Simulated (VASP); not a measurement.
Calculation: r2SCAN meta-GGA, VASP's PBE PAW potentials (set 64) (plane waves; VASP).

VASP input:

### KPOINTS
```
Automatic mesh
0
Gamma
5 5 5
0 0 0
```

**INCAR**
```
SYSTEM=BaSnO3
PREC=Accurate; ENCUT=520; LREAL=.FALSE.
LASPH=.TRUE.
EDIFF=1E-6; NELM=100; ALGO=Normal
LMAXMIX=4; LMIXTAU=.TRUE.
ISMEAR=0; SIGMA=0.05
METAGGA=R2SCAN
IBRION=2; NSW=60; ISIF=3
EDIFFG=-0.02
LWAVE=.FALSE.; LCHARG=.FALSE.
```

**POSCAR**
```
BaSnO3
1
    4.1357999885     0.0000000000    -0.0000000000
   -0.0000000000     4.1357999885    -0.0000000000
    0.0000000000     0.0000000000     4.1357999885
Ba Sn O
1 1 3
Direct
  0.0000000000   0.0000000000   0.0000000000
  0.5000000000   0.5000000000   0.5000000000
  0.5000000000   0.0000000000   0.5000000000
  0.0000000000   0.5000000000   0.5000000000
  0.5000000000   0.5000000000   0.0000000000
```

POTCAR, in this order: Ba_sv Sn_d O (PBE.64 set). Program: vasp_std.

### Question
What will the output report for the number of irreducible k-points (NKPTS), largest plane-wave count, number of space-group operations, FFT grid (NGX, NGY, NGZ)?

### Answer

The number of irreducible k-points (NKPTS) is 10 and the largest plane-wave count comes out as 1935. The number of space-group operations comes out as 48. The FFT grid (NGX, NGY, NGZ) is 32 × 32 × 32.

The compound is BaSnO3 in the cubic perovskite structure. This run relaxes it. Symmetry was kept, so distortions that lower it aren't found. The start is the result of an earlier pass.
